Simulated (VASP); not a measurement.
# MgGa2Se2Br2 in VASP: single point with PBE+D3(BJ)

Aim: the single point of MgGa2Se2Br2 with PBE+D3(BJ).

Everything below comes from runs of VASP 6.6.1. Logs are shortened: lines on timing, memory, paths and dates and some standing lists are left out, and cuts for length are marked.

### Step 1. The cell of the first run

The cell holds a slab with vacuum, 7 atoms: a = 3.789 Å, b = 3.789 Å, c = 29.086 Å, α = 90.00°, β = 90.00°, γ = 120.00°.

### Step 2. Single point, PBE+D3(BJ)

INCAR reads:

```
SYSTEM = MgGa2Se2Br2
ALGO = Normal
DIPOL = 0.5 0.5 0.503
EDIFF = 1E-6
EFIELD = 0.1
ENCUT = 520
GGA = PE
IDIPOL = 3
ISIF = 2
ISMEAR = -1
IVDW = 12
LASPH = .TRUE.
LCHARG = .FALSE.
LDIPOL = .TRUE.
LREAL = .FALSE.
LWAVE = .FALSE.
NBANDS = 36
NELM = 100
PREC = Accurate
SIGMA = 0.02585
```

KPOINTS reads:

```
k-points
0
G
  12 12 1
  0 0 0
```

POSCAR reads:

```
MgGa2Se2Br2
1.0
    3.7885099729      0.0000000000      0.0000000000
   -1.8942549864      3.2809458790      0.0000000000
    0.0000000000      0.0000000000     29.0857731007
Br Mg Se Ga
2 1 2 2
Direct
    0.6666666667      0.3333333333      0.3094296297
    0.3333333333      0.6666666667      0.4143380846
    0.0000000000      0.0000000000      0.3619723727
    0.0000000000      0.0000000000      0.5259691547
    0.0000000000      0.0000000000      0.6905703703
    0.6666666667      0.3333333333      0.5661725486
    0.6666666667      0.3333333333      0.6502512684
```

Potentials or basis: VASP PAW PBE potentials, release 64 (Br, Mg, Se, Ga_d).

Launch:

```console
cat potpaw_PBE.64/Br/POTCAR potpaw_PBE.64/Mg/POTCAR potpaw_PBE.64/Se/POTCAR potpaw_PBE.64/Ga_d/POTCAR > POTCAR
mpirun -np 1 vasp_std > vasp.out
```

OUTCAR:

```text
SYSTEM = MgGa2Se2Br2
   EDIFF = 1E-6
   ENCUT = 520
   GGA = PE
   ISIF = 2
   ISMEAR = -1
   IVDW = 12
   LASPH = .TRUE.
   LREAL = .FALSE.
   NELM = 100
   PREC = Accurate
 IVDW          = 12

 ion  position               nearest neighbor table
   1  0.667  0.333  0.309-   3 2.67   3 2.67   3 2.67
   2  0.333  0.667  0.414-   3 2.67   3 2.67   3 2.67
   3  0.000  0.000  0.362-   2 2.67   2 2.67   2 2.67   1 2.67   1 2.67   1 2.67
   4  0.000  0.000  0.526-   6 2.48   6 2.48   6 2.48
   5  0.000  0.000  0.691-   7 2.48   7 2.48   7 2.48
   6  0.667  0.333  0.566-   7 2.45   4 2.48   4 2.48   4 2.48
   7  0.667  0.333  0.650-   6 2.45   5 2.48   5 2.48   5 2.48

  LATTYP: Found a hexagonal cell.
 ALAT       =     3.7885099729
 C/A-ratio  =     7.6773647974

  Lattice vectors:

 A1 = (   3.7885099729,   0.0000000000,   0.0000000000)
 A2 = (  -1.8942549864,   3.2809458790,   0.0000000000)
 A3 = (   0.0000000000,   0.0000000000,  29.0857731007)

Analysis of symmetry for initial positions (statically):
=====================================================================
 Subroutine PRICEL returns:
 Original cell was already a primitive cell.

 Routine SETGRP: Setting up the symmetry group for a
 hexagonal supercell.

 Subroutine GETGRP returns: Found  6 space group operations
 (whereof  6 operations were pure point group operations)
 out of a pool of 24 trial point group operations.

The static configuration has the point symmetry C_3v.

Analysis of symmetry for dynamics (positions and initial velocities):
=====================================================================
 An external electric field (EFIELD) may reduce the allowed symmetry operations
 Subroutine PRICEL returns:
 Original cell was already a primitive cell.

 Routine SETGRP: Setting up the symmetry group for a
 hexagonal supercell.

 Subroutine GETGRP returns: Found  6 space group operations
 (whereof  6 operations were pure point group operations)
 out of a pool of 24 trial point group operations.

The dynamic configuration has the point symmetry C_3v.

 Subroutine INISYM returns: Found  6 space group operations
 (whereof  6 operations are pure point group operations),
 and found     1 'primitive' translations

----------------------------------------------------------------------------------------

[... 104 lines left out ...]
   POTIM  = 0.5000    time-step for ionic-motion
   TEBEG  =    0.0;   TEEND  =   0.0 temperature during run
   PSTRESS=    0.0 pullay stress
   NELECT =      54.0000    total number of electrons
   NUPDOWN=      -1.0000    fix difference up-down
   EMIN   =  10.00;   EMAX   =-10.00  energy-range for DOS
   EFERMI =   0.00;   METHOD = LEGACY
   ISMEAR =    -1;   SIGMA  =   0.03  broadening in eV -4-tet -1-fermi 0-gaus
   EFERMI_NEDOS =   21; number of points for ismear=-14 and -15
   IALGO  =     38    algorithm
   IMIX   =      4    mixing-type and parameters
     AMIX     =   0.40;   BMIX     =  1.00
     AMIX_MAG =   1.60;   BMIX_MAG =  1.00
  volume/ion in A,a.u.               =      51.65       348.54
  Fermi-wavevector in a.u.,A,eV,Ry     =   0.868607  1.641429 10.265301  0.754478
  Thomas-Fermi vector in A             =   1.987310
   LORBIT       =      0    0 simple, 1 ext, 2 COOP (PROOUT), +10 PAW based schemes
   GGA     = PE    functional components
   LHFCALC =     F    Hartree Fock is set to
   AEXX    =    0.0000 exact exchange contribution
   IVDW    =    12    specifies the selected vdW correction
   LEPSILON=     F    determine dielectric tensor
   LRPA    =     F    only Hartree local field effects (RPA)
 non-spin polarized calculation
  energy-cutoff  :      520.00
  volume of cell :      361.53
 maximum number of plane-waves:      9771
   NGX = 15   NGY = 15   NGZ =109

 dipolmoment           0.000000      0.000000     -0.000016 electrons x Angstroem

 number of electron      54.0000008 magnetization

 dipolmoment           0.000000      0.000000      0.083702 electrons x Angstroem

 Free energy of the ion-electron system (eV)
  ---------------------------------------------------
  ext. energy  EPLUGINS =         0.00000000
  ---------------------------------------------------
  free energy    TOTEN  =       -24.42792060 eV

  energy without entropy =      -24.42792060  energy(sigma->0) =      -24.42792060

 E-fermi :  -1.2693     XC(G=0):  -4.6953

 val. band max:       -1.8547235514   @ k =   0.0833   0.0833   0.0000
 cond. band min:       0.0265511629   @ k =   0.0000   0.0000   0.0000
 fundamental gap:      1.8812747143
 Fermi energy:        -1.2693173570

 k-point     1 :       0.0000    0.0000    0.0000
  band No.  band energies     occupation
      1     -17.0506      2.00000
      2     -16.5355      2.00000
      3     -16.3060      2.00000
      4     -16.1853      2.00000
      5     -16.1853      2.00000
      6     -16.1277      2.00000
[... 730 lines left out ...]
     35       4.9366      0.00000
     36       6.0435      0.00000

------------------------ aborting loop because EDIFF is reached ----------------------------------------

 vacuum level on the upper side and lower side of the slab       (xc-potential included)        -1.027         0.644

 Edisp (eV)   -1.69844

 E8    (eV) :    -0.7475

  FORCE on cell =-STRESS in cart. coord.  units (eV):
  Direction    XX          YY          ZZ          XY          YZ          ZX
  --------------------------------------------------------------------------------------
  -------------------------------------------------------------------------------------
  Total       0.02273     0.02273     0.01289     0.00000     0.00000     0.00000
  in kB       0.10073     0.10073     0.05714     0.00000     0.00000     0.00000
  external pressure =        0.09 kB  Pullay stress =        0.00 kB

 VOLUME and BASIS-vectors are now :
 -----------------------------------------------------------------------------
  energy-cutoff  :      520.00
  volume of cell :      361.53
      direct lattice vectors                 reciprocal lattice vectors
     3.788509973  0.000000000  0.000000000     0.263956016  0.152395077  0.000000000
    -1.894254986  3.280945879  0.000000000     0.000000000  0.304790154  0.000000000
     0.000000000  0.000000000 29.085773101     0.000000000  0.000000000  0.034381070

 POSITION                                       TOTAL-FORCE (eV/Angst)
 -----------------------------------------------------------------------------------
      1.89425      1.09365      9.00000        -0.000000     -0.000000      0.039774
     -0.00000      2.18730     12.05134        -0.000000     -0.000000      0.008477
      0.00000      0.00000     10.52825        -0.000000     -0.000000     -0.048216
      0.00000      0.00000     15.29822        -0.000000     -0.000000     -0.013297
      0.00000      0.00000     20.08577        -0.000000     -0.000000      0.042177
      1.89425      1.09365     16.46757         0.000000      0.000000      0.004869
      1.89425      1.09365     18.91306        -0.000000     -0.000000     -0.033783
 -----------------------------------------------------------------------------------
    total drift:                               -0.000002      0.000001      0.001566

  FREE ENERGIE OF THE ION-ELECTRON SYSTEM (eV)
  ---------------------------------------------------
  free  energy   TOTEN  =       -26.1263596539 eV

  energy  without entropy=      -26.1263596538  energy(sigma->0) =      -26.12635965

 vacuum level on the upper side and lower side of the slab         2.949         4.592
```

OSZICAR:

```text
N       E                     dE             d eps       ncg     rms          rms(c)
DAV:   1     0.435130029912E+03    0.43513E+03   -0.22478E+04  1480   0.139E+03
DAV:   2     0.433414241136E+02   -0.39179E+03   -0.37595E+03  1688   0.313E+02
DAV:   3    -0.209740495224E+02   -0.64315E+02   -0.63659E+02  1704   0.127E+02
[... 15 lines left out ...]
DAV:  19    -0.244279133863E+02   -0.85004E-05   -0.74127E-07  1144   0.956E-03    0.930E-04
DAV:  20    -0.244279172179E+02   -0.38316E-05   -0.37754E-07  1188   0.402E-03    0.440E-04
DAV:  21    -0.244279182852E+02   -0.10674E-05   -0.93037E-08  1164   0.367E-03    0.406E-04
DAV:  22    -0.244279198074E+02   -0.15222E-05   -0.48407E-08  1144   0.136E-03    0.281E-04
DAV:  23    -0.244279205986E+02   -0.79122E-06   -0.16228E-08  1120   0.196E-03
   1 F= -.26126360E+02 E0= -.26126360E+02  d E =-.161000E-10
```

Wall time 3.2 min (1 thread of Intel Xeon 6975P-C (Granite Rapids), shared host); peak memory 0.57 GiB.

Results:

```
Free energy                : -26.1264 eV
Largest force              : 0.048 eV/Å
Band gap on the k mesh     : 1.88 eV (least direct gap 1.96 eV)
Dispersion energy per atom : -0.243 eV
```

Forces in eV/Å, atoms in the order of the input:
```
Br   0.000  0.000  0.040
Br   0.000  0.000  0.008
Mg   0.000  0.000 -0.048
Se   0.000  0.000 -0.013
Se   0.000  0.000  0.042
Ga   0.000  0.000  0.005
Ga   0.000  0.000 -0.034
```
